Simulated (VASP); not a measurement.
Given:

```yaml
crystal:
  lattice:
    - [0.00000, 2.31378, 2.31378]
    - [2.31378, 0.00000, 2.31378]
    - [2.31378, 2.31378, 0.00000]
  atoms:
    - { symbol: Zr, position: [0.00000, 0.00000, 0.00000] }
    - { symbol: N, position: [0.50000, 0.50000, 0.50000] }
```

Computed with SCAN meta-GGA, VASP's PBE PAW potentials (set 64) (plane waves; VASP). Run with 520 eV cut-off, 14×14×14 Γ-centred mesh, first-order Methfessel-Paxton smearing of 0.10 eV, potentials Zr_sv N.

Q: Estimate the energy per atom (σ→0), pressure, band gap (on the k-mesh) with the smallest direct gap where there is one.

A: 
```yaml
band gap (on the k-mesh): none (metal, semimetal or under 0.01 eV)
energy per atom (σ→0): -21.979 eV/atom
pressure: -7.24 GPa
```

Total energies compare only between runs with the same potentials, cut-off and functional.

The compound is ZrN in the rock salt structure. This cell is one point of a volume scan, at 1.03 of the reference volume. The electron count is odd and the run is not spin-polarised, which forces a metal.
